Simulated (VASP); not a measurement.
# TePd (Pm-3m) in VASP: settings compared, part 2 of 3

VASP 6.6.1. The steps go on from the part before.

**3. Single point, PBEsol+D3(BJ)**

This run uses another cell than the first one, of 18.76 Å³/atom.

INCAR reads:

```
SYSTEM = TePd
ALGO = Normal ; EDIFF = 1E-6
ENCUT = 500 ; GGA = PS
GGA_COMPAT = .FALSE. ; ISIF = 2
ISMEAR = -1 ; IVDW = 12
LASPH = .TRUE. ; LCHARG = .TRUE.
LELF = .TRUE. ; LREAL = .FALSE.
LVHAR = .TRUE. ; LWAVE = .FALSE.
NBANDS = 15 ; NELM = 120
PREC = Accurate ; SIGMA = 0.05
```

KPOINTS reads:

```
k-points
0
G
  7 7 7
  0 0 0
```

POSCAR reads:

```
TePd
1.0
    3.3480226972      0.0000000000      0.0000000000
    0.0000000000      3.3480226972      0.0000000000
    0.0000000000      0.0000000000      3.3480226972
Pd Te
1 1
Direct
    0.0000000000      0.0000000000      0.0000000000
    0.5000000000      0.5000000000      0.5000000000
```

Potentials or basis: VASP PAW PBE potentials, release 64 (Pd, Te).

On the command line:

```console
cat potpaw_PBE.64/Pd/POTCAR potpaw_PBE.64/Te/POTCAR > POTCAR
mpirun -np 1 vasp_std > vasp.out
```

OUTCAR:

```text
SYSTEM = TePd
   EDIFF = 1E-6
   ENCUT = 500
   GGA = PS
   ISIF = 2
   ISMEAR = -1
   IVDW = 12
   LASPH = .TRUE.
   LREAL = .FALSE.
   NELM = 120
   PREC = Accurate
 IVDW          = 12

 ion  position               nearest neighbor table
   1  0.000  0.000  0.000-   2 2.90   2 2.90   2 2.90   2 2.90   2 2.90   2 2.90   2 2.90   2 2.90

   2  0.500  0.500  0.500-   1 2.90   1 2.90   1 2.90   1 2.90   1 2.90   1 2.90   1 2.90   1 2.90

  LATTYP: Found a simple cubic cell.
 ALAT       =     3.3480226972

  Lattice vectors:

 A1 = (   3.3480226972,   0.0000000000,   0.0000000000)
 A2 = (   0.0000000000,   3.3480226972,   0.0000000000)
 A3 = (   0.0000000000,   0.0000000000,   3.3480226972)

Analysis of symmetry for initial positions (statically):
=====================================================================
 Subroutine PRICEL returns:
 Original cell was already a primitive cell.

 Routine SETGRP: Setting up the symmetry group for a
 simple cubic supercell.

 Subroutine GETGRP returns: Found 48 space group operations
 (whereof 48 operations were pure point group operations)
 out of a pool of 48 trial point group operations.

The static configuration has the point symmetry O_h .

Analysis of symmetry for dynamics (positions and initial velocities):
=====================================================================
 Subroutine PRICEL returns:
 Original cell was already a primitive cell.

 Routine SETGRP: Setting up the symmetry group for a
 simple cubic supercell.

 Subroutine GETGRP returns: Found 48 space group operations
 (whereof 48 operations were pure point group operations)
 out of a pool of 48 trial point group operations.

The dynamic configuration has the point symmetry O_h .

 Subroutine INISYM returns: Found 48 space group operations
 (whereof 48 operations are pure point group operations),
 and found     1 'primitive' translations

----------------------------------------------------------------------------------------

                                     Primitive cell

  volume of cell :      37.5288

  direct lattice vectors                    reciprocal lattice vectors
     3.348022697  0.000000000  0.000000000     0.298683758  0.000000000  0.000000000
     0.000000000  3.348022697  0.000000000     0.000000000  0.298683758  0.000000000
     0.000000000  0.000000000  3.348022697     0.000000000  0.000000000  0.298683758

  length of vectors
     3.348022697  3.348022697  3.348022697     0.298683758  0.298683758  0.298683758

  position of ions in fractional coordinates (direct lattice)
     0.000000000  0.000000000  0.000000000
     0.500000000  0.500000000  0.500000000

  ion indices of the primitive-cell ions
   primitive index   ion index
                 1           1
                 2           2

----------------------------------------------------------------------------------------

 KPOINTS: k-points

Automatic generation of k-mesh.
 Grid dimensions read from file:
 generate k-points for:    7    7    7

 Generating k-lattice:

  Cartesian coordinates                     Fractional coordinates (reciprocal lattice)
     0.042669108  0.000000000  0.000000000     0.142857143  0.000000000  0.000000000
     0.000000000  0.042669108  0.000000000     0.000000000  0.142857143  0.000000000
     0.000000000  0.000000000  0.042669108     0.000000000  0.000000000  0.142857143

  Length of vectors
     0.042669108  0.042669108  0.042669108

  Shift w.r.t. Gamma in fractional coordinates (k-lattice)
     0.000000000  0.000000000  0.000000000

 Subroutine IBZKPT returns following result:
 ===========================================

 Found     20 irreducible k-points:

 Following reciprocal coordinates:
            Coordinates               Weight
  0.000000  0.000000  0.000000      1.000000
  0.142857  0.000000  0.000000      6.000000
  0.285714  0.000000  0.000000      6.000000
  0.428571  0.000000  0.000000      6.000000
  0.142857  0.142857  0.000000     12.000000
  0.285714  0.142857  0.000000     24.000000
[... 12 lines left out ...]
  0.428571  0.428571  0.285714     24.000000
  0.428571  0.428571  0.428571      8.000000
   k-points           NKPTS =     20   k-points in BZ     NKDIM =     20   number of bands    NBANDS=     15
   number of dos      NEDOS =    301   number of ions     NIONS =      2
   total plane-waves  NPLWV =  13824
   dimension x,y,z NGX =    24 NGY =   24 NGZ =   24
   dimension x,y,z NGXF=    48 NGYF=   48 NGZF=   48
   ions per type =               1   1
   NGX,Y,Z   is equivalent  to a cutoff of  11.92, 11.92, 11.92 a.u.
   NGXF,Y,Z  is equivalent  to a cutoff of  23.83, 23.83, 23.83 a.u.
 SYSTEM =  TePd
   PREC   = accura    normal or accurate (medium, high low for compatibility)
   ISTART =      0    job   : 0-new  1-cont  2-samecut
   ICHARG =      2    charge: 1-file 2-atom 10-const
   ISPIN  =      1    spin polarized calculation?
   LNONCOLLINEAR =      F non collinear calculations
   LSORBIT =      F    spin-orbit coupling
   LASPH  =      T    aspherical Exc in radial PAW
   ENCUT  =  500.0 eV  36.75 Ry    6.06 a.u.   6.10  6.10  6.10*2*pi/ulx,y,z
   NELM   =    120;   NELMIN=  2; NELMDL= -5     # of ELM steps
   EDIFF  = 0.1E-05   stopping-criterion for ELM
   LREAL  =      F    real-space projection
[... 7 lines left out ...]
   TEBEG  =    0.0;   TEEND  =   0.0 temperature during run
   PSTRESS=    0.0 pullay stress
   NELECT =      16.0000    total number of electrons
   NUPDOWN=      -1.0000    fix difference up-down
   EMIN   =  10.00;   EMAX   =-10.00  energy-range for DOS
   EFERMI =   0.00;   METHOD = LEGACY
   ISMEAR =    -1;   SIGMA  =   0.05  broadening in eV -4-tet -1-fermi 0-gaus
   EFERMI_NEDOS =   21; number of points for ismear=-14 and -15
   IALGO  =     38    algorithm
   IMIX   =      4    mixing-type and parameters
     AMIX     =   0.40;   BMIX     =  1.00
     AMIX_MAG =   1.60;   BMIX_MAG =  1.00
  volume/ion in A,a.u.               =      18.76       126.63
  Fermi-wavevector in a.u.,A,eV,Ry     =   1.232139  2.328405 20.655915  1.518167
  Thomas-Fermi vector in A             =   2.366921
   LORBIT       =      0    0 simple, 1 ext, 2 COOP (PROOUT), +10 PAW based schemes
   GGA     = PS    functional components
   LHFCALC =     F    Hartree Fock is set to
   AEXX    =    0.0000 exact exchange contribution
   IVDW    =    12    specifies the selected vdW correction
   LEPSILON=     F    determine dielectric tensor
   LRPA    =     F    only Hartree local field effects (RPA)
 non-spin polarized calculation
  energy-cutoff  :      500.00
  volume of cell :       37.53
 maximum number of plane-waves:       969
   NGX = 13   NGY = 13   NGZ = 13

 number of electron      15.9999999 magnetization

 Free energy of the ion-electron system (eV)
  ---------------------------------------------------
  ext. energy  EPLUGINS =         0.00000000
  ---------------------------------------------------
  free energy    TOTEN  =        -9.74313841 eV

  energy without entropy =       -9.73708032  energy(sigma->0) =       -9.74010936

 E-fermi :  11.3102     XC(G=0): -12.0482

 val. band max:       11.3023273352   @ k =   0.1429   0.1429   0.0000
 cond. band min:      11.4581672871   @ k =   0.2857   0.1429   0.1429
 fundamental gap:      0.1558399518
 Fermi energy:        11.3102441083

 k-point     1 :       0.0000    0.0000    0.0000
  band No.  band energies     occupation
      1      -3.5441      2.00000
      2       6.7741      2.00000
      3       6.7741      2.00000
      4       8.3561      2.00000
      5       8.3561      2.00000
      6       8.3561      2.00000
      7      10.0952      2.00000
      8      10.0952      2.00000
      9      10.0952      2.00000
     10      13.8318      0.00000
     11      17.6101      0.00000
     12      17.6101      0.00000
     13      25.1423      0.00000
     14      25.1423      0.00000
     15      25.1423      0.00000
[... 325 lines left out ...]
 k-point    20 :       0.4286    0.4286    0.4286
  band No.  band energies     occupation
      1       0.7029      2.00000
      2       4.5404      2.00000
      3       4.5404      2.00000
      4       5.1206      2.00000
      5       8.8760      2.00000
      6       8.8760      2.00000
      7      10.0026      2.00000
      8      11.2307      1.66170
      9      11.2307      1.66170
     10      13.4254      0.00000
     11      13.4254      0.00000
     12      13.4632      0.00000
     13      16.6865      0.00000
     14      28.4292      0.00000
     15      28.4292      0.00000

------------------------ aborting loop because EDIFF is reached ----------------------------------------

 Edisp (eV)   -1.22020

 E8    (eV) :    -0.8233

  FORCE on cell =-STRESS in cart. coord.  units (eV):
  Direction    XX          YY          ZZ          XY          YZ          ZX
  --------------------------------------------------------------------------------------
  -------------------------------------------------------------------------------------
  Total      -0.00217    -0.00217    -0.00217    -0.00000    -0.00000    -0.00000
  in kB      -0.09258    -0.09258    -0.09258    -0.00000    -0.00000    -0.00000
  external pressure =       -0.09 kB  Pullay stress =        0.00 kB

 VOLUME and BASIS-vectors are now :
 -----------------------------------------------------------------------------
  energy-cutoff  :      500.00
  volume of cell :       37.53
      direct lattice vectors                 reciprocal lattice vectors
     3.348022697  0.000000000  0.000000000     0.298683758  0.000000000  0.000000000
     0.000000000  3.348022697  0.000000000     0.000000000  0.298683758  0.000000000
     0.000000000  0.000000000  3.348022697     0.000000000  0.000000000  0.298683758

 POSITION                                       TOTAL-FORCE (eV/Angst)
 -----------------------------------------------------------------------------------
      0.00000      0.00000      0.00000         0.000000      0.000000      0.000000
      1.67401      1.67401      1.67401         0.000000      0.000000      0.000000
 -----------------------------------------------------------------------------------
    total drift:                               -0.000000      0.000000      0.000000

  FREE ENERGIE OF THE ION-ELECTRON SYSTEM (eV)
  ---------------------------------------------------
  free  energy   TOTEN  =       -10.9633398112 eV

  energy  without entropy=      -10.9572817140  energy(sigma->0) =      -10.96031076
```

OSZICAR:

```text
N       E                     dE             d eps       ncg     rms          rms(c)
DAV:   1     0.726344608370E+02    0.72634E+02   -0.65949E+03   600   0.907E+02
DAV:   2    -0.780361380338E+01   -0.80438E+02   -0.72895E+02   726   0.193E+02
DAV:   3    -0.983807457378E+01   -0.20345E+01   -0.20237E+01   768   0.314E+01
DAV:   4    -0.985515626520E+01   -0.17082E-01   -0.17081E-01   740   0.332E+00
DAV:   5    -0.985545180763E+01   -0.29554E-03   -0.29554E-03   789   0.432E-01    0.157E+01
DAV:   6    -0.977361461271E+01    0.81837E-01   -0.26120E-01   691   0.547E+00    0.929E+00
DAV:   7    -0.976423006771E+01    0.93845E-02   -0.11053E-01   621   0.399E+00    0.329E+00
DAV:   8    -0.974352612327E+01    0.20704E-01   -0.63211E-02   628   0.276E+00    0.101E+00
DAV:   9    -0.974366639886E+01   -0.14028E-03   -0.12684E-03   761   0.289E-01    0.994E-01
DAV:  10    -0.974372386477E+01   -0.57466E-04   -0.29175E-05   726   0.578E-02    0.938E-01
DAV:  11    -0.974472768818E+01   -0.10038E-02   -0.56115E-03   614   0.953E-01    0.421E+00
DAV:  12    -0.974333245481E+01    0.13952E-02   -0.42802E-03   614   0.772E-01    0.142E+00
DAV:  13    -0.974314072389E+01    0.19173E-03   -0.87303E-04   663   0.318E-01    0.153E-01
DAV:  14    -0.974314140620E+01   -0.68231E-06   -0.23603E-05   677   0.379E-02    0.136E-01
DAV:  15    -0.974313844512E+01    0.29611E-05   -0.24871E-05   684   0.560E-02    0.180E-02
DAV:  16    -0.974313841335E+01    0.31772E-07   -0.49855E-07   349   0.518E-03
   1 F= -.10963340E+02 E0= -.10960311E+02  d E =-.605810E-02
```

Wall time 9.1 s (1 thread of Intel Xeon 8481C, shared host); peak memory 0.15 GiB.

Results:

```
Free energy                : -10.9633 eV
Pressure                   : 0.0 GPa
Band gap on the k mesh     : zero (bands 8 and 9 overlap by 3.35 eV)
Dispersion energy per atom : -0.610 eV
```

Levels at points of the mesh, in eV from the Fermi level:
| k point | band 4 | band 5 | band 6 | band 7 | band 8 | band 9 | band 10 | band 11 | band 12 | band 13 |
| --- | --- | --- | --- | --- | --- | --- | --- | --- | --- | --- |
| (0.00, 0.00, 0.00) | -2.95 | -2.95 | -2.95 | -1.22 | -1.22 | -1.22 | 2.52 | 6.30 | 6.30 | 13.83 |

Caveat: the PAW data sets were made with another functional, which shifts forces and pressure a little; spin-orbit coupling is left out, which moves the levels of the heavy elements.

**4. Single point, PBE**

This run uses another cell than the first one, of 22.50 Å³/atom.

INCAR reads:

```
SYSTEM = TePd
PREC     = Accurate       ! precision mode
ENCUT    = 500            ! plane-wave cutoff, eV
EDIFF    = 1E-6           ! SCF threshold, eV
ISMEAR   = -1             ! smearing method
SIGMA    = 0.05           ! smearing width, eV
LREAL    = .False.        ! projectors in reciprocal space
LASPH    = .True.         ! aspherical terms in the spheres
NELM     = 120            ! most SCF steps
ALGO     = Normal         ! electronic algorithm
ISIF     = 2              ! what is computed and relaxed
LWAVE    = .False.        ! write WAVECAR
LCHARG   = .False.        ! write CHGCAR
GGA      = PE             ! functional
NBANDS   = 15             ! bands
GGA_COMPAT= .False.
```

KPOINTS reads:

```
Automatic mesh
0
Gamma
  7 7 7
  0 0 0
```

POSCAR reads:

```
TePd
1.0
    3.5569683798      0.0000000000      0.0000000000
    0.0000000000      3.5569683798      0.0000000000
    0.0000000000      0.0000000000      3.5569683798
Pd Te
1 1
Direct
    0.0000000000      0.0000000000      0.0000000000
    0.5000000000      0.5000000000      0.5000000000
```

On the command line:

```console
cat potpaw_PBE.64/Pd/POTCAR potpaw_PBE.64/Te/POTCAR > POTCAR
mpirun -np 1 vasp_std > vasp.out
```

It took 9.7 s on 1 thread of Intel Xeon 8481C, shared host; peak memory 0.16 GiB.

It converged, with:

```yaml
Free_energy: -8.4772 eV
Pressure: -7.5 GPa
Band_gap_on_the_k_mesh: zero (bands 8 and 9 overlap by 2.47 eV)
```

Levels at points of the mesh, in eV from the Fermi level:
```tsv
k point	band 6	band 7	band 8	band 9	band 10	band 11
(0.00, 0.00, 0.00)	-2.25	-0.95	-0.95	-0.95	1.53	6.20
```

Caveat: the cell stands under tension; spin-orbit coupling is left out, which moves the levels of the heavy elements.

**5. Single point, PBE**

This run uses another cell than the first one, of 23.46 Å³/atom.

INCAR reads:

```
  PREC = Accurate
  ENCUT = 500
  EDIFF = 1E-6
  ISMEAR = -1
  SIGMA = 0.05
  LREAL = F
  LASPH = T
  NELM = 120
  ALGO = Normal
  ISIF = 2
  LWAVE = F
  LCHARG = F
  GGA = PE
  NBANDS = 15
  GGA_COMPAT = F
```

KPOINTS reads:

```
Automatic mesh
0
Gamma
  7 7 7
```

POSCAR reads:

```
TePd
1.0
    3.6067226332      0.0000000000      0.0000000000
    0.0000000000      3.6067226332      0.0000000000
    0.0000000000      0.0000000000      3.6067226332
Pd Te
1 1
Direct
    0.0000000000      0.0000000000      0.0000000000
    0.5000000000      0.5000000000      0.5000000000
```

On the command line:

```console
cat potpaw_PBE.64/Pd/POTCAR potpaw_PBE.64/Te/POTCAR > POTCAR
mpirun -np 1 vasp_std > vasp.out
```

Run time: 9.8 s. Hardware: 1 thread of Intel Xeon 8481C, shared host; peak memory 0.16 GiB.

It converged, with:

```yaml
Free_energy: -8.3739 eV
Pressure: -9.7 GPa
Band_gap_on_the_k_mesh: zero (bands 8 and 9 overlap by 2.31 eV)
```

Levels at points of the mesh, in eV from the Fermi level:
```tsv
k point	band 4	band 5	band 6	band 7	band 8	band 9	band 10	band 11	band 12	band 13
(0.00, 0.00, 0.00)	-2.10	-2.10	-2.10	-0.89	-0.89	-0.89	1.36	6.20	6.20	12.42
```

Caveat: the cell stands under tension; spin-orbit coupling is left out, which moves the levels of the heavy elements.

(Continued in part 3 of 3.)

The gap in the log of VASP goes by the Fermi energy; the results here count the filled bands.